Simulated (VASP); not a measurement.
Computed with PBE GGA, VASP's PBE PAW potentials (set 64) (plane waves; VASP).

VASP ran on this input.

**POSCAR**
```
EuO
1
    0.0000000000     2.5137730794     2.5137730794
    2.4888842370     0.0248888424     2.4888842370
    2.4888842370     2.4888842370     0.0248888424
Eu O
1 1
Direct
  0.0000000000   0.0000000000   0.0000000000
  0.5000000000   0.5000000000   0.5000000000
```

### KPOINTS
```
K-points
0
G
8 8 8
```

**INCAR**
```
ALGO  =  Normal
EDIFF  =  1E-7
ENCUT  =  600
GGA  =  PE
ISIF  =  2
ISMEAR  =  0
LASPH  =  .True.
LCHARG  =  .False.
LMAXMIX  =  6
LREAL  =  .False.
LWAVE  =  .False.
NELM  =  100
PREC  =  Accurate
SIGMA  =  0.05
SYSTEM  =  EuO
```

POTCAR, in this order: Eu_2 O (PBE.64 set). Program: vasp_std.

The 4f electrons are frozen in the core of the lanthanide potential, so 4f levels, which can set the real gap, and their magnetism are missing.

Question: Estimate the energy per atom (σ→0).

Answer: 
```json
{
 "energy per atom (σ→0)": "-6.611 eV/atom"
}
```

File OSZICAR:
```
...
DAV:   7    -0.132107891420E+02    0.90883E-01   -0.55220E-01  3231   0.714E+00    0.998E+00
DAV:   8    -0.132213955813E+02   -0.10606E-01   -0.83750E-02  3283   0.383E+00    0.581E-01
DAV:   9    -0.132210481319E+02    0.34745E-03   -0.35784E-03  2652   0.564E-01    0.120E-01
DAV:  10    -0.132214539043E+02   -0.40577E-03   -0.65341E-04  3079   0.293E-01    0.770E-02
DAV:  11    -0.132214628497E+02   -0.89453E-05   -0.29374E-05  3315   0.700E-02    0.195E-02
DAV:  12    -0.132214668682E+02   -0.40186E-05   -0.91808E-06  2351   0.291E-02    0.146E-03
DAV:  13    -0.132214669480E+02   -0.79739E-07   -0.38663E-07  3103   0.644E-03
   1 F= -.13221467E+02 E0= -.13221467E+02  d E =-.373891E-16
```

The compound is EuO in the rock salt structure. This cell was strained or had an atom moved on purpose.
